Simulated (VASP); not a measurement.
OSZICAR of a VASP run on Li2O (antifluorite):

File OSZICAR:
```
       N       E                     dE             d eps       ncg     rms          rms(c)
DAV:   1     0.447809315908E+02    0.44781E+02   -0.66193E+03   580   0.143E+03
DAV:   2    -0.107516576955E+02   -0.55533E+02   -0.52104E+02   694   0.251E+02
DAV:   3    -0.160663100841E+02   -0.53147E+01   -0.52991E+01  1026   0.648E+01
DAV:   4    -0.161269398523E+02   -0.60630E-01   -0.60574E-01   780   0.808E+00
DAV:   5    -0.161275166665E+02   -0.57681E-03   -0.57680E-03   848   0.574E-01    0.748E+00
DAV:   6    -0.143862173985E+02    0.17413E+01   -0.97089E+00   582   0.199E+01    0.289E+00
DAV:   7    -0.143525162533E+02    0.33701E-01   -0.23418E-01   658   0.416E+00    0.148E+00
DAV:   8    -0.143517167642E+02    0.79949E-03   -0.60045E-02   712   0.311E+00    0.359E-01
DAV:   9    -0.143505903068E+02    0.11265E-02   -0.71349E-03   720   0.802E-01    0.110E-01
DAV:  10    -0.143510917101E+02   -0.50140E-03   -0.10189E-03   628   0.270E-01    0.515E-02
DAV:  11    -0.143510742790E+02    0.17431E-04   -0.45179E-05   750   0.872E-02    0.111E-02
DAV:  12    -0.143510761085E+02   -0.18295E-05   -0.58056E-06   716   0.246E-02    0.212E-03
DAV:  13    -0.143510763101E+02   -0.20163E-06   -0.80194E-07   706   0.907E-03
   1 F= -.13581724E+02 E0= -.13581724E+02  d E =-.135817E+02
       N       E                     dE             d eps       ncg     rms          rms(c)
DAV:   1    -0.144384531907E+02   -0.87377E-01   -0.18217E+00   584   0.134E+01    0.243E+00
DAV:   2    -0.143486258520E+02    0.89827E-01   -0.59863E-01   592   0.612E+00    0.739E-01
DAV:   3    -0.143440608340E+02    0.45650E-02   -0.15325E-02   646   0.119E+00    0.439E-01
DAV:   4    -0.143424768354E+02    0.15840E-02   -0.33298E-03  1036   0.498E-01    0.555E-02
DAV:   5    -0.143424429580E+02    0.33877E-04   -0.19430E-04   644   0.159E-01    0.140E-02
DAV:   6    -0.143424425075E+02    0.45053E-06   -0.21729E-05   920   0.474E-02    0.412E-03
DAV:   7    -0.143424423729E+02    0.13460E-06   -0.43425E-07   390   0.937E-03
   2 F= -.13601893E+02 E0= -.13601893E+02  d E =-.201691E-01
       N       E                     dE             d eps       ncg     rms          rms(c)
DAV:   1    -0.143518971485E+02   -0.94546E-02   -0.37907E-01   580   0.608E+00    0.111E+00
DAV:   2    -0.143333057546E+02    0.18591E-01   -0.12180E-01   594   0.278E+00    0.333E-01
DAV:   3    -0.143324153292E+02    0.89043E-03   -0.29091E-03   646   0.534E-01    0.199E-01
DAV:   4    -0.143320823043E+02    0.33302E-03   -0.68616E-04  1018   0.227E-01    0.247E-02
DAV:   5    -0.143320763502E+02    0.59541E-05   -0.43314E-05   654   0.733E-02    0.620E-03
DAV:   6    -0.143320754790E+02    0.87125E-06   -0.40449E-06   714   0.214E-02
   3 F= -.13604373E+02 E0= -.13604373E+02  d E =-.226490E-01
```

**Question.** Which electronic solver shows in the log?

**Answer.** It is blocked Davidson (ALGO = Normal, or the opening steps of other solvers). The INCAR had ALGO = Normal.

**Question.** Can the final energy be trusted as converged?

**Answer.** The calculation finished and met its thresholds. It stopped with EDIFF = 1E-6, NELM = 100, NSW = 40 and EDIFFG = -0.02 after 3 ionic steps (PBE GGA, plane waves, VASP's PBE PAW potentials (set 64)). Energy and stress use the plane-wave basis of the starting cell.

The compound is Li2O in the antifluorite structure. This run relaxes it under an external pressure of 5 GPa. Symmetry was kept, so distortions that lower it aren't found.
